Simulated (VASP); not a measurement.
Calculation: PBE GGA, VASP's PBE PAW potentials (set 64) (plane waves; VASP).

VASP ran on this input.

INCAR:
```
ALGO = Fast
EDIFF = 1E-5
ENCUT = 300
GGA = PE
IBRION = 0
ISIF = 2
ISMEAR = -1
ISYM = 0
LCHARG = F
LREAL = Auto
LWAVE = F
MDALGO = 2
NELM = 100
NELMIN = 4
NSW = 200
POTIM = 2.5
PREC = Normal
RANDOM_SEED = 555531 0 0
SIGMA = 0.0603
SMASS = 0
SYSTEM = Se54
TEBEG = 700
TEEND = 300
```

**KPOINTS**
```
Automatic mesh
0
Gamma
1 1 1
0 0 0
```

**POSCAR**
```
Se54
1
    6.5550000000   -11.3535930000     0.0000000000
    6.5550000000    11.3535930000     0.0000000000
    0.0000000000     0.0000000000     9.9000000000
Se
54
Direct
  0.0000000000   0.0750000000   0.3333340000
  0.2583330000   0.2583330000   0.0000000000
  0.0750000000   0.0000000000   0.1666660000
  0.0000000000   0.0750000000   0.8333340000
  0.2583330000   0.2583330000   0.5000000000
  0.0750000000   0.0000000000   0.6666660000
  0.0000000000   0.4083330000   0.3333340000
  0.2583330000   0.5916670000   0.0000000000
  0.0750000000   0.3333330000   0.1666660000
  0.0000000000   0.4083330000   0.8333340000
  0.2583330000   0.5916670000   0.5000000000
  0.0750000000   0.3333330000   0.6666660000
  0.0000000000   0.7416670000   0.3333340000
  0.2583330000   0.9250000000   0.0000000000
  0.0750000000   0.6666670000   0.1666660000
  0.0000000000   0.7416670000   0.8333340000
  0.2583330000   0.9250000000   0.5000000000
  0.0750000000   0.6666670000   0.6666660000
  0.3333330000   0.0750000000   0.3333340000
  0.5916670000   0.2583330000   0.0000000000
  0.4083330000   0.0000000000   0.1666660000
  0.3333330000   0.0750000000   0.8333340000
  0.5916670000   0.2583330000   0.5000000000
  0.4083330000   0.0000000000   0.6666660000
  0.3333330000   0.4083330000   0.3333340000
  0.5916670000   0.5916670000   0.0000000000
  0.4083330000   0.3333330000   0.1666660000
  0.3333330000   0.4083330000   0.8333340000
  0.5916670000   0.5916670000   0.5000000000
  0.4083330000   0.3333330000   0.6666660000
  0.3333330000   0.7416670000   0.3333340000
  0.5916670000   0.9250000000   0.0000000000
  0.4083330000   0.6666670000   0.1666660000
  0.3333330000   0.7416670000   0.8333340000
  0.5916670000   0.9250000000   0.5000000000
  0.4083330000   0.6666670000   0.6666660000
  0.6666670000   0.0750000000   0.3333340000
  0.9250000000   0.2583330000   0.0000000000
  0.7416670000   0.0000000000   0.1666660000
  0.6666670000   0.0750000000   0.8333340000
  0.9250000000   0.2583330000   0.5000000000
  0.7416670000   0.0000000000   0.6666660000
  0.6666670000   0.4083330000   0.3333340000
  0.9250000000   0.5916670000   0.0000000000
  0.7416670000   0.3333330000   0.1666660000
  0.6666670000   0.4083330000   0.8333340000
  0.9250000000   0.5916670000   0.5000000000
  0.7416670000   0.3333330000   0.6666660000
  0.6666670000   0.7416670000   0.3333340000
  0.9250000000   0.9250000000   0.0000000000
  0.7416670000   0.6666670000   0.1666660000
  0.6666670000   0.7416670000   0.8333340000
  0.9250000000   0.9250000000   0.5000000000
  0.7416670000   0.6666670000   0.6666660000
```

POTCAR, in this order: Se (PBE.64 set). Program: vasp_gam.

Output of the run:

OSZICAR:
```
...
RMM:   3    -0.184168436160E+03   -0.27580E-03   -0.26821E-03   474   0.693E-02    0.291E-02
RMM:   4    -0.184168495986E+03   -0.59826E-04   -0.64915E-04   488   0.309E-02    0.269E-02
RMM:   5    -0.184168499656E+03   -0.36697E-05   -0.85332E-05   270   0.107E-02
    189 T=   382. E= -.18034487E+03 F= -.18416850E+03 E0= -.18416767E+03  EK= 0.26156E+01 SP= 0.12E+01 SK= 0.22E-01
       N       E                     dE             d eps       ncg     rms          rms(c)
DAV:   1    -0.184186051772E+03   -0.17556E-01   -0.19587E-02   688   0.132E+00    0.987E-02
RMM:   2    -0.184187445658E+03   -0.13939E-02   -0.14537E-02   395   0.171E-01    0.355E-02
RMM:   3    -0.184187819969E+03   -0.37431E-03   -0.37147E-03   495   0.777E-02    0.123E-02
RMM:   4    -0.184187886536E+03   -0.66567E-04   -0.71505E-04   472   0.335E-02    0.764E-03
RMM:   5    -0.184187899176E+03   -0.12640E-04   -0.13725E-04   299   0.130E-02    0.463E-03
RMM:   6    -0.184187900390E+03   -0.12136E-05   -0.15279E-05   233   0.492E-03
    190 T=   379. E= -.18035244E+03 F= -.18418790E+03 E0= -.18418706E+03  EK= 0.25934E+01 SP= 0.12E+01 SK= 0.28E-01
       N       E                     dE             d eps       ncg     rms          rms(c)
DAV:   1    -0.184198742075E+03   -0.10843E-01   -0.31561E-02   680   0.133E+00    0.397E-02
RMM:   2    -0.184200757457E+03   -0.20154E-02   -0.20446E-02   394   0.200E-01    0.294E-02
RMM:   3    -0.184201237857E+03   -0.48040E-03   -0.45518E-03   482   0.885E-02    0.390E-02
RMM:   4    -0.184201330085E+03   -0.92228E-04   -0.99440E-04   493   0.391E-02    0.362E-02
RMM:   5    -0.184201341177E+03   -0.11092E-04   -0.17795E-04   297   0.147E-02    0.284E-02
RMM:   6    -0.184201341652E+03   -0.47567E-06   -0.91820E-05   378   0.147E-02
    191 T=   374. E= -.18036010E+03 F= -.18420134E+03 E0= -.18420050E+03  EK= 0.25606E+01 SP= 0.12E+01 SK= 0.35E-01
       N       E                     dE             d eps       ncg     rms          rms(c)
DAV:   1    -0.184207084267E+03   -0.57431E-02   -0.25919E-02   696   0.130E+00    0.110E-01
RMM:   2    -0.184208413535E+03   -0.13293E-02   -0.14339E-02   394   0.179E-01    0.409E-02
RMM:   3    -0.184208762888E+03   -0.34935E-03   -0.34277E-03   491   0.773E-02    0.121E-02
RMM:   4    -0.184208825368E+03   -0.62480E-04   -0.67447E-04   477   0.331E-02    0.682E-03
RMM:   5    -0.184208837226E+03   -0.11858E-04   -0.12492E-04   298   0.129E-02    0.435E-03
RMM:   6    -0.184208838986E+03   -0.17601E-05   -0.19917E-05   239   0.533E-03
    192 T=   368. E= -.18036798E+03 F= -.18420884E+03 E0= -.18420799E+03  EK= 0.25177E+01 SP= 0.13E+01 SK= 0.42E-01
       N       E                     dE             d eps       ncg     rms          rms(c)
DAV:   1    -0.184209230657E+03   -0.39343E-03   -0.17038E-02   694   0.131E+00    0.450E-02
RMM:   2    -0.184210508630E+03   -0.12780E-02   -0.13316E-02   405   0.162E-01    0.352E-02
RMM:   3    -0.184210835109E+03   -0.32648E-03   -0.32474E-03   499   0.723E-02    0.323E-02
RMM:   4    -0.184210893671E+03   -0.58562E-04   -0.66353E-04   476   0.320E-02    0.163E-02
RMM:   5    -0.184210900356E+03   -0.66853E-05   -0.89060E-05   289   0.116E-02
    193 T=   360. E= -.18037626E+03 F= -.18421090E+03 E0= -.18421005E+03  EK= 0.24657E+01 SP= 0.13E+01 SK= 0.49E-01
       N       E                     dE             d eps       ncg     rms          rms(c)
DAV:   1    -0.184206927580E+03    0.39661E-02   -0.23722E-02   688   0.128E+00    0.642E-02
RMM:   2    -0.184208287502E+03   -0.13599E-02   -0.13927E-02   393   0.173E-01    0.154E-02
RMM:   3    -0.184208603094E+03   -0.31559E-03   -0.29914E-03   480   0.734E-02    0.135E-02
RMM:   4    -0.184208668368E+03   -0.65274E-04   -0.68724E-04   475   0.325E-02    0.104E-02
RMM:   5    -0.184208680329E+03   -0.11962E-04   -0.12846E-04   286   0.121E-02    0.742E-03
RMM:   6    -0.184208680650E+03   -0.32105E-06   -0.97096E-06   229   0.414E-03
    194 T=   351. E= -.18038482E+03 F= -.18420868E+03 E0= -.18420783E+03  EK= 0.24068E+01 SP= 0.14E+01 SK= 0.56E-01
       N       E                     dE             d eps       ncg     rms          rms(c)
DAV:   1    -0.184202446140E+03    0.62342E-02   -0.17129E-02   696   0.126E+00    0.376E-02
RMM:   2    -0.184203454903E+03   -0.10088E-02   -0.10213E-02   402   0.145E-01    0.973E-03
RMM:   3    -0.184203721115E+03   -0.26621E-03   -0.25284E-03   498   0.643E-02    0.164E-02
RMM:   4    -0.184203765645E+03   -0.44530E-04   -0.47295E-04   444   0.273E-02    0.130E-02
RMM:   5    -0.184203773656E+03   -0.80110E-05   -0.89932E-05   274   0.102E-02
    195 T=   342. E= -.18039376E+03 F= -.18420377E+03 E0= -.18420293E+03  EK= 0.23434E+01 SP= 0.14E+01 SK= 0.62E-01
       N       E                     dE             d eps       ncg     rms          rms(c)
DAV:   1    -0.184196615447E+03    0.71502E-02   -0.19644E-02   688   0.125E+00    0.253E-02
RMM:   2    -0.184197679752E+03   -0.10643E-02   -0.10721E-02   395   0.152E-01    0.154E-02
RMM:   3    -0.184197928409E+03   -0.24866E-03   -0.23591E-03   474   0.640E-02    0.224E-02
RMM:   4    -0.184197978565E+03   -0.50156E-04   -0.52704E-04   465   0.284E-02    0.198E-02
RMM:   5    -0.184197987316E+03   -0.87516E-05   -0.99969E-05   274   0.110E-02
    196 T=   333. E= -.18040299E+03 F= -.18419799E+03 E0= -.18419715E+03  EK= 0.22781E+01 SP= 0.14E+01 SK= 0.67E-01
       N       E                     dE             d eps       ncg     rms          rms(c)
DAV:   1    -0.184192082561E+03    0.58960E-02   -0.16131E-02   678   0.122E+00    0.478E-02
RMM:   2    -0.184193054301E+03   -0.97174E-03   -0.99039E-03   398   0.145E-01    0.124E-02
RMM:   3    -0.184193310306E+03   -0.25600E-03   -0.24029E-03   498   0.638E-02    0.142E-02
RMM:   4    -0.184193353711E+03   -0.43404E-04   -0.45990E-04   456   0.270E-02    0.897E-03
RMM:   5    -0.184193362734E+03   -0.90233E-05   -0.96203E-05   275   0.103E-02
    197 T=   323. E= -.18041263E+03 F= -.18419336E+03 E0= -.18419253E+03  EK= 0.22138E+01 SP= 0.15E+01 SK= 0.71E-01
       N       E                     dE             d eps       ncg     rms          rms(c)
DAV:   1    -0.184190294106E+03    0.30596E-02   -0.14581E-02   686   0.121E+00    0.359E-02
RMM:   2    -0.184191305316E+03   -0.10112E-02   -0.10227E-02   391   0.147E-01    0.765E-03
RMM:   3    -0.184191546730E+03   -0.24141E-03   -0.22996E-03   482   0.630E-02    0.148E-02
RMM:   4    -0.184191596117E+03   -0.49387E-04   -0.51792E-04   462   0.279E-02    0.136E-02
RMM:   5    -0.184191605394E+03   -0.92772E-05   -0.98860E-05   271   0.104E-02
    198 T=   314. E= -.18042266E+03 F= -.18419161E+03 E0= -.18419079E+03  EK= 0.21527E+01 SP= 0.15E+01 SK= 0.73E-01
       N       E                     dE             d eps       ncg     rms          rms(c)
DAV:   1    -0.184192920880E+03   -0.13248E-02   -0.12924E-02   694   0.119E+00    0.157E-02
RMM:   2    -0.184193818438E+03   -0.89756E-03   -0.90434E-03   397   0.138E-01    0.191E-02
RMM:   3    -0.184194048341E+03   -0.22990E-03   -0.22090E-03   493   0.603E-02    0.265E-02
RMM:   4    -0.184194093260E+03   -0.44919E-04   -0.46362E-04   448   0.263E-02    0.279E-02
RMM:   5    -0.184194101103E+03   -0.78427E-05   -0.80996E-05   274   0.968E-03
    199 T=   306. E= -.18043312E+03 F= -.18419410E+03 E0= -.18419330E+03  EK= 0.20967E+01 SP= 0.16E+01 SK= 0.74E-01
       N       E                     dE             d eps       ncg     rms          rms(c)
DAV:   1    -0.184200226159E+03   -0.61329E-02   -0.23382E-02   686   0.118E+00    0.268E-02
RMM:   2    -0.184201365033E+03   -0.11389E-02   -0.11504E-02   392   0.162E-01    0.366E-02
RMM:   3    -0.184201619064E+03   -0.25403E-03   -0.23706E-03   460   0.665E-02    0.461E-02
RMM:   4    -0.184201677935E+03   -0.58870E-04   -0.57450E-04   484   0.298E-02    0.541E-02
RMM:   5    -0.184201702119E+03   -0.24184E-04   -0.10971E-04   275   0.125E-02    0.727E-02
RMM:   6    -0.184201734735E+03   -0.32616E-04   -0.37454E-05   262   0.841E-03    0.100E-01
RMM:   7    -0.184201674713E+03    0.60022E-04   -0.25952E-04   425   0.239E-02    0.268E-02
RMM:   8    -0.184201696459E+03   -0.21746E-04   -0.75649E-05   377   0.127E-02    0.585E-02
RMM:   9    -0.184201672176E+03    0.24284E-04   -0.43726E-05   324   0.106E-02    0.724E-03
RMM:  10    -0.184201672125E+03    0.50302E-07   -0.66070E-06   226   0.443E-03
    200 T=   299. E= -.18044401E+03 F= -.18420167E+03 E0= -.18420090E+03  EK= 0.20470E+01 SP= 0.16E+01 SK= 0.74E-01
```

**OUTCAR**
```
------------------------ aborting loop because EDIFF is reached ----------------------------------------
  FORCE on cell =-STRESS in cart. coord.  units (eV):
  Direction    XX          YY          ZZ          XY          YZ          ZX
  --------------------------------------------------------------------------------------
  Total       17.5753740     10.7994938     22.1235446      1.0674354     -2.5739978      0.2848059
  in kB       19.1092635     11.7420189     24.0543754      1.1605958     -2.7986433      0.3096624
  external PRESSURE =      18.3018859 kB  Pullay stress =       0.0000000 kB
  kinetic pressure (ideal gas correction) =      1.50 kB
  total pressure  =     19.80 kB
  Total+kin.    20.852      12.850      25.712       0.961      -2.960       0.185
  volume of cell :     1473.57
      direct lattice vectors                 reciprocal lattice vectors
     6.555000000-11.353593000  0.000000000     0.076277651 -0.044038922  0.000000000
     6.555000000 11.353593000  0.000000000     0.076277651  0.044038922  0.000000000
     0.000000000  0.000000000  9.900000000     0.000000000  0.000000000  0.101010101
 POSITION                                       TOTAL-FORCE (eV/Angst)
 -----------------------------------------------------------------------------------
      1.05721      0.80553      3.15491        -0.467355      0.138998     -0.241280
      3.32333     -0.07153      0.09535         0.421465     -0.432798     -0.033612
      0.55384     -0.88186      1.48107        -0.035924     -0.123036     -0.060611
      0.98620      0.77301      8.05800        -0.038360      0.212194     -0.251921
      3.60438      0.09939      4.87349         0.150308     -0.276185      0.443654
      0.76222     -0.91874      6.33280        -0.522779      0.262804      0.187564
      2.77670      4.76984      3.25571        -0.073441      0.310828      0.137232
      5.27579      4.12102      9.79497         0.029345      0.199102     -0.234499
      3.06382      3.13111      1.53164        -0.030055     -0.269815      0.182363
      9.20983     -6.56073      7.98037        -0.015855      0.220612      1.075927
      5.42285      4.16453      4.85092        -0.104375     -0.288061      0.147749
      3.15699      2.94330      6.55575         0.601592     -0.456667      0.502819
     11.42986     -2.65301      3.29914         0.292711     -0.310762      0.278641
      7.68868      7.45372      0.03631        -0.092388     -0.087632     -0.036821
      4.80590      7.07447      1.46940         0.385313     -0.706016      1.267864
      5.14497      8.65116      8.21152         1.404220      0.092942     -1.638295
      7.64686      7.40753      4.93095        -0.919159      0.140390     -0.010692
      4.87827      6.67507      6.40970        -0.156042      0.542483      0.561310
      2.35105     -2.76850      3.34616         0.720998     -0.032477     -0.557543
      5.38370     -3.94396      9.78145        -0.128608      0.182883      0.189487
      2.76284     -4.61992      1.67763        -0.146381      0.277488      0.151473
      2.52416     -2.91511      8.17890         0.128743      1.097227      0.792932
      5.19552     -3.76563      4.91084        -0.321495      0.114371      0.003897
      2.65215     -4.56835      6.61207         0.617390     -1.165725     -0.394872
      5.19639      0.68731      3.20532        -0.192055     -0.536141      0.013919
      7.81063     -0.43082      0.28272        -0.392553      0.124151     -0.189288
      4.81306     -1.24731      1.72129        -0.229342      0.613054     -0.224071
      4.99912      0.57445      8.37436         0.033248      0.022128     -0.068612
      7.63217     -0.52503      5.19731         0.123119      0.375570     -0.190417
      4.93638     -1.13572      6.67132        -0.438367      0.373113      0.108230
      7.03996      4.97987      3.27385         0.103945     -0.060753     -0.536848
      9.82566      3.66538      0.43653        -0.294535     -0.127440     -0.332587
      6.62077      3.21450      1.62828         0.409086     -0.148357      0.006254
      6.92475      4.87814      8.13288         0.254637     -0.091758      0.097198
      9.62029      3.80218      5.09659         0.312421      0.129800     -0.179161
      6.81945      3.08774      6.51713         0.004170      0.021092      0.179588
      4.76194     -6.60728      3.53540        -0.147555     -0.121495      0.223788
      7.94374     -7.60403      9.89643        -0.192865      0.057556     -0.764233
      4.90293     -8.46183      2.02920         0.097770      0.042166     -0.404047
      4.42893     -6.81387      8.39585         0.466160      0.309174      0.609367
      8.17057     -7.88966      4.94883        -0.930728      0.097929     -0.899755
     11.14694      2.87878      6.72189        -0.190585     -0.299971     -0.225242
      6.83177     -3.03585      3.30349         0.309365      0.165406     -0.056702
     10.13910     -3.26973      9.67523        -1.867512     -0.030938      0.776954
      6.76268     -4.78046      1.65600         0.104086     -0.265904     -0.157031
      7.07769     -3.44961      8.08349        -0.058888      0.293423      0.174721
      9.86649     -3.46845      5.03653         0.364965     -0.307848     -0.526238
      6.55142     -5.04309      6.43095         0.124747     -0.161267     -0.166928
      9.03756      0.68707      3.72234         0.193228      0.028702     -1.053661
     12.39489      0.31633      9.66553        -0.007187     -0.230082      0.186585
      9.59572     -0.90449      1.77480        -0.379085      0.265195      0.724315
      9.00787      0.76232      8.53580         0.041633      0.262770     -0.634424
     12.39037      0.28756      4.69654         0.565643     -0.218338      0.349283
      9.39864     -0.91033      6.77508         0.103603     -0.226978      0.688928
 -----------------------------------------------------------------------------------
    total drift:                               -0.009563     -0.002893     -0.007348
  FREE ENERGIE OF THE ION-ELECTRON SYSTEM (eV)
  ---------------------------------------------------
  free  energy   TOTEN  =      -184.2016721253 eV

  energy  without entropy=     -184.2001235436  energy(sigma->0) =     -184.20089783
  ENERGY OF THE ELECTRON-ION-THERMOSTAT SYSTEM (eV)
  ---------------------------------------------------
% ion-electron   TOTEN  =      -184.201672  see above
  kinetic energy EKIN   =         2.046967
  kin. lattice  EKIN_LAT=         0.000000  (temperature  298.79 K)
  nose potential ES     =         1.636257
  nose kinetic   EPS    =         0.074434
  ---------------------------------------------------
  total energy   ETOTAL =      -180.444014 eV
```
(Selected blocks of OUTCAR.)

CONTCAR:
```
Se54
   1.00000000000000
     6.5549999999999997  -11.3535930000000000    0.0000000000000000
     6.5549999999999997   11.3535930000000000    0.0000000000000000
     0.0000000000000000    0.0000000000000000    9.9000000000000004
  Se
    54
Direct
     0.0451668847331452    0.1161166242276252    0.3186773748680782
     0.2566455876208353    0.2503452930956144    0.0096315426260355
     0.0810821168152022    0.0034096629205720    0.1496028549693893
     0.0411826112400751    0.1092679729354470    0.8139393550714863
     0.2705565131384069    0.2793102193686001    0.4922721435373437
     0.0986011058234861    0.0176801787716875    0.6396769852812156
     0.0017416632989248    0.4218591847526276    0.3288593238498586
     0.2209397245507394    0.5839102895796364   -0.0106095392044644
     0.0958103450473716    0.3715919082088037    0.1547111729755860
    -0.0085682627346604    0.4135767683569249    0.8060977502406753
     0.2302410449059386    0.5970439169598497    0.4899921354228270
     0.1111877177033772    0.3704274200325683    0.6621970039892785
    -0.0113211163552704    0.7550076049510509    0.3332465666469332
     0.2582206460259620    0.9147284791636815    0.0036681575820957
     0.0550302815985268    0.6781347223179439    0.1484241336132696
     0.0114583512300167    0.7734334820319256    0.8294461355150432
     0.2570649519105091    0.9095045764875136    0.4980752799651810
     0.0781397578643586    0.6660656655924970    0.6474439476912897
     0.3012543090939032    0.0574104079179888    0.3379963565833928
     0.5843435833071445    0.2369676650286273   -0.0119744944557991
     0.4141992208973273    0.0072865249596723    0.1694573130831743
     0.3209157042363200    0.0641590368702922    0.8261511645666456
     0.5621359933829077    0.2304675027201830    0.4960447125932594
     0.4034852349957477    0.0011149153832802    0.6678862834347011
     0.3661003166105029    0.4266368302620488    0.3237699711268601
     0.6147489845463544    0.5768034433141452    0.0285574884601354
     0.4220592810099572    0.3121985026785369    0.1738679582840848
     0.3560230810333189    0.4066196569040218    0.8458944951212704
     0.6052857736983283    0.5590419631640343    0.5249812391044404
     0.4265514670235407    0.3265195925150777    0.6738702797064583
     0.3176834641636003    0.7562994769749465    0.3306924229984323
     0.5880583187751967    0.9108974450546528    0.0440937108581460
     0.3634533521011191    0.6465798036852215    0.1644729944410371
     0.3133759713580263    0.7430319204398033    0.8215027071070037
     0.5663690384686105    0.9012570382561294    0.5148072939958023
     0.3841911907912892    0.6561524391633416    0.6582964268683807
     0.6542071158922073    0.0722518639837113    0.3571114562462497
     0.9408025781153739    0.2710563167218832   -0.0003603525258287
     0.7466337907492175    0.0013337282837653    0.2049692675228146
     0.6379037001025704    0.0377528043231175    0.8480660285700998
     0.9706839167706032    0.2757798030638300    0.4998821701433052
     0.7234843780259281   -0.0229592555766009    0.6789784028508075
     0.6548070253928333    0.3874156822164732    0.3336854092112464
     0.9173816268442306    0.6293911332240274   -0.0227043191681520
     0.7263680669103127    0.3053152778531938    0.1672730311243114
     0.6917870164736731    0.3879528340585755    0.8165142512446276
     0.9053392529268997    0.5998453484618277    0.5087406801299744
     0.7218193068783043    0.2776343780056117    0.6495906355922751
     0.6591059504257707    0.7196217586672768    0.3759936702610081
     0.9315224957910553    0.9593840357908154   -0.0236843424323772
     0.7717718013891761    0.6921065875963689    0.1792724422170947
     0.6535269816729231    0.7206706820235926    0.8622017112865240
     0.9324446493200985    0.9577727369968473    0.4743981696531056
     0.7569961364086815    0.6768161492591119    0.6843510395543665
```

The cell is a supercell, built from Se (trig). Its lattice is the typed one, not relaxed at this level.
